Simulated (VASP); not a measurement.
These are TPSS meta-GGA, VASP's PBE PAW potentials (set 64) (plane waves; VASP) values and carry that method's errors.

The input files of a VASP run:

### POSCAR
```
Li2Se
1
   -0.0000000000     2.9854506505     2.9854506505
    2.9854506505     0.0000000000     2.9854506505
    2.9854506505     2.9854506505     0.0000000000
Li Se
2 1
Direct
  0.2500000000   0.2500000000   0.2500000000
  0.7500000000   0.7500000000   0.7500000000
  0.0000000000   1.0000000000   0.0000000000
```

KPOINTS:
```
Automatic mesh
0
Gamma
6 6 6
0 0 0
```

### INCAR
```
ALGO = Normal
EDIFF = 1E-6
EDIFFG = -0.02
ENCUT = 520
IBRION = 2
ISIF = 3
ISMEAR = 0
LASPH = .TRUE.
LCHARG = .FALSE.
LMAXMIX = 4
LMIXTAU = .TRUE.
LREAL = .FALSE.
LWAVE = .FALSE.
METAGGA = TPSS
NELM = 100
NSW = 60
PREC = Accurate
SIGMA = 0.05
SYSTEM = Li2Se
```

POTCAR, in this order: Li_sv Se (PBE.64 set). Program: vasp_std.

What VASP printed:

File OSZICAR:
```
       N       E                     dE             d eps       ncg     rms          rms(c)
DAV:   1     0.341994149271E+02    0.34199E+02   -0.58206E+03   320   0.121E+03
DAV:   2    -0.134473106655E+02   -0.47647E+02   -0.45954E+02   460   0.260E+02
DAV:   3    -0.229481678634E+02   -0.95009E+01   -0.94152E+01   614   0.823E+01
DAV:   4    -0.237206023505E+02   -0.77243E+00   -0.76958E+00   534   0.335E+01
DAV:   5    -0.238049207154E+02   -0.84318E-01   -0.84240E-01   614   0.738E+00    0.437E+00
DAV:   6    -0.198177533833E+02    0.39872E+01   -0.16113E+01   320   0.467E+01    0.167E+00
DAV:   7    -0.211130621928E+02   -0.12953E+01   -0.91057E+00   476   0.327E+01    0.305E+00
DAV:   8    -0.204230630461E+02    0.69000E+00   -0.33401E+00   474   0.156E+01    0.111E+00
DAV:   9    -0.225831062720E+02   -0.21600E+01   -0.27323E+00   604   0.114E+01    0.329E+00
DAV:  10    -0.212812566765E+02    0.13018E+01   -0.80289E+00   366   0.215E+01    0.895E-01
DAV:  11    -0.211017471682E+02    0.17951E+00   -0.41174E-01   396   0.757E+00    0.510E-01
DAV:  12    -0.209398899857E+02    0.16186E+00   -0.44131E-01   464   0.719E+00    0.102E+00
DAV:  13    -0.210240131012E+02   -0.84123E-01   -0.16293E-01   484   0.573E+00    0.111E+00
DAV:  14    -0.209009484510E+02    0.12306E+00   -0.18875E-01   448   0.552E+00    0.652E-01
DAV:  15    -0.209158584501E+02   -0.14910E-01   -0.21311E-02   566   0.122E+00    0.298E-01
DAV:  16    -0.210291934661E+02   -0.11334E+00   -0.26021E-01   448   0.727E+00    0.414E-01
DAV:  17    -0.209862488992E+02    0.42945E-01   -0.63611E-02   368   0.307E+00    0.242E-01
DAV:  18    -0.210110407639E+02   -0.24792E-01   -0.16794E-02   368   0.196E+00    0.312E-01
DAV:  19    -0.210146654751E+02   -0.36247E-02   -0.26640E-03   510   0.498E-01    0.304E-01
DAV:  20    -0.210164838415E+02   -0.18184E-02   -0.34933E-04   336   0.333E-01    0.262E-01
DAV:  21    -0.210309687764E+02   -0.14485E-01   -0.86141E-03   436   0.153E+00    0.220E-01
DAV:  22    -0.210299146715E+02    0.10541E-02   -0.56988E-04   320   0.302E-01    0.181E-01
DAV:  23    -0.210351425253E+02   -0.52279E-02   -0.14855E-03   322   0.762E-01    0.130E-01
DAV:  24    -0.210398919541E+02   -0.47494E-02   -0.45729E-03   320   0.126E+00    0.619E-02
DAV:  25    -0.210399764341E+02   -0.84480E-04   -0.11442E-04   348   0.152E-01    0.332E-02
DAV:  26    -0.210401649251E+02   -0.18849E-03   -0.10842E-04   336   0.173E-01    0.128E-02
DAV:  27    -0.210402289188E+02   -0.63994E-04   -0.36377E-04   324   0.361E-01    0.184E-02
DAV:  28    -0.210402730697E+02   -0.44151E-04   -0.95597E-05   324   0.172E-01    0.471E-03
DAV:  29    -0.210402679125E+02    0.51572E-05   -0.12957E-05   336   0.615E-02    0.694E-03
DAV:  30    -0.210402551698E+02    0.12743E-04   -0.52020E-06   334   0.409E-02    0.838E-03
DAV:  31    -0.210402712812E+02   -0.16111E-04   -0.11204E-05   324   0.571E-02    0.556E-03
DAV:  32    -0.210402707872E+02    0.49401E-06   -0.66439E-07   336   0.758E-03
   1 F= -.21040271E+02 E0= -.21040271E+02  d E =-.210403E+02
       N       E                     dE             d eps       ncg     rms          rms(c)
DAV:   1    -0.210410593075E+02   -0.78803E-03   -0.72142E-03   324   0.578E-01    0.109E-01
DAV:   2    -0.210404498179E+02    0.60949E-03   -0.16386E-03   480   0.275E-01    0.650E-02
DAV:   3    -0.210407044084E+02   -0.25459E-03   -0.53641E-04   336   0.339E-01    0.294E-02
DAV:   4    -0.210404935924E+02    0.21082E-03   -0.89996E-04   444   0.347E-01    0.283E-02
DAV:   5    -0.210404920303E+02    0.15621E-05   -0.14454E-03   356   0.461E-01    0.131E-02
DAV:   6    -0.210404797083E+02    0.12322E-04   -0.22877E-04   328   0.206E-01    0.859E-03
DAV:   7    -0.210404763925E+02    0.33158E-05   -0.34282E-05   420   0.553E-02    0.297E-03
DAV:   8    -0.210404744287E+02    0.19638E-05   -0.26234E-05   384   0.533E-02    0.274E-03
DAV:   9    -0.210404750702E+02   -0.64160E-06   -0.83092E-06   348   0.397E-02
   2 F= -.21040475E+02 E0= -.21040475E+02  d E =-.204283E-03
```

**OUTCAR**
```
------------------------ aborting loop because EDIFF is reached ----------------------------------------
  FORCE on cell =-STRESS in cart. coord.  units (eV):
  Direction    XX          YY          ZZ          XY          YZ          ZX
  --------------------------------------------------------------------------------------
  Total       -0.0407343     -0.0407343     -0.0407343      0.0000000      0.0000000      0.0000000
  in kB       -1.2305665     -1.2305665     -1.2305665      0.0000000      0.0000000      0.0000000
  external PRESSURE =      -1.2305665 kB  Pullay stress =       0.0000000 kB
  volume of cell :       53.04
      direct lattice vectors                 reciprocal lattice vectors
    -0.000000000  2.982029017  2.982029017    -0.167671071  0.167671071  0.167671071
     2.982029017  0.000000000  2.982029017     0.167671071 -0.167671071  0.167671071
     2.982029017  2.982029017 -0.000000000     0.167671071  0.167671071 -0.167671071
 POSITION                                       TOTAL-FORCE (eV/Angst)
 -----------------------------------------------------------------------------------
      1.49101      1.49101      1.49101         0.000000      0.000000     -0.000000
      4.47304      4.47304      4.47304         0.000000     -0.000000      0.000000
      2.98203      5.96406      2.98203        -0.000000      0.000000     -0.000000
 -----------------------------------------------------------------------------------
    total drift:                               -0.000000     -0.000000      0.000000
  FREE ENERGIE OF THE ION-ELECTRON SYSTEM (eV)
  ---------------------------------------------------
  free  energy   TOTEN  =       -21.0404750702 eV

  energy  without entropy=      -21.0404750702  energy(sigma->0) =      -21.04047507

 reached required accuracy - stopping structural energy minimisation
```
(Selected blocks of OUTCAR.)

**CONTCAR**
```
Li2Se
   1.00000000000000
    -0.0000000000000000    2.9820290171238173    2.9820290171238173
     2.9820290171238173    0.0000000000000000    2.9820290171238173
     2.9820290171238173    2.9820290171238173   -0.0000000000000000
  Li              Se
     2     1
Direct
     0.2500000000000000    0.2500000000000000    0.2500000000000000
     0.7500000000000000    0.7500000000000000    0.7500000000000000
     1.0000000000000000    0.0000000000000000    1.0000000000000000
```

The compound is Li2Se in the antifluorite structure. This run relaxes it. Symmetry was kept, so distortions that lower it aren't found. The start is the result of an earlier pass.
